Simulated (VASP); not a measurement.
VASP runs on BaTi2As2O (space group P4/mmm) share one base input (LDA (Ceperley-Alder, Perdew-Zunger), plane waves, VASP's LDA PAW potentials (set 64)) and change the settings named in each case.

**INCAR**
```
ISMEAR  =  -1   ! Fermi-Dirac
LWAVE  =  .False.
ALGO  =  Normal   ! blocked Davidson
ISIF  =  2   ! forces and stress, cell fixed
NELM  =  100
LREAL  =  .False.   ! projection in real space or not
LCHARG  =  .False.
ENCUT  =  400   ! plane-wave cut-off (eV)
LMAXMIX  =  4   ! l cut-off of mixed one-centre charges
LASPH  =  .True.   ! aspherical one-centre terms
EDIFF  =  1E-6   ! SCF stop (eV)
SIGMA  =  0.1
PREC  =  Accurate
SYSTEM  =  BaTi2As2O
```

### POSCAR
```
BaTi2As2O
14.734780
  0.2758758529   0.0000000000   0.0000000000
  0.0000000000   0.2758758529   0.0000000000
  0.0000000000   0.0000000000   0.5000000000
Ba Ti As O
1 2 2 1
Cartesian
  0.1379379265   0.1379379265   0.2500000000
  0.0000000000   0.1379379265   0.0000000000
  0.1379379265   0.0000000000   0.0000000000
  0.0000000000   0.0000000000   0.1215000000
  0.0000000000   0.0000000000   0.3785000000
  0.1379379265   0.1379379265   0.0000000000
```

**KPOINTS**
```
Automatic mesh
0
Gamma
6 6 3
0 0 0
```

POTCAR, in this order: Ba_sv Ti_sv As O (LDA.64 set). Program: vasp_std.

### Question
The input is changed, and against the base run the energy per atom (σ→0) rises by 0.015 eV/atom; the pressure falls by 0.01 GPa; the largest force falls by 0.023 eV/Å. What was changed between the two runs?
A) LDAU = .TRUE., LDAUJ = 0 0 0 0, LDAUL = -1 2 -1 -1, LDAUTYPE = 2, LDAUU = 0 8.0 0 0
B) KPOINTS 4×4×2 Γ-centred mesh
C) GGA = PS, POTCAR Ba_sv Ti_sv As O (PBE.64 set)
D) GGA_COMPAT = .FALSE., LNONCOLLINEAR = .TRUE., LSORBIT = .TRUE., MAGMOM = 0.0 0.0 0.0 0.0 0.0 0.0 0.0 0.0 0.0 0.0 0.0 0.0 0.0 0.0 0.0 0.0 0.0 0.0, program vasp_ncl

### Answer
B, KPOINTS 4×4×2 Γ-centred mesh

At this cut-off the stress carries a Pulay error, which pulls relaxed volumes low.

The structure comes from a computed database's BaTi2As2O entry (P4/mmm); how it stands against other phases isn't given here. The cell was not relaxed at this level, forces remain on its atoms, and it may have been scaled.
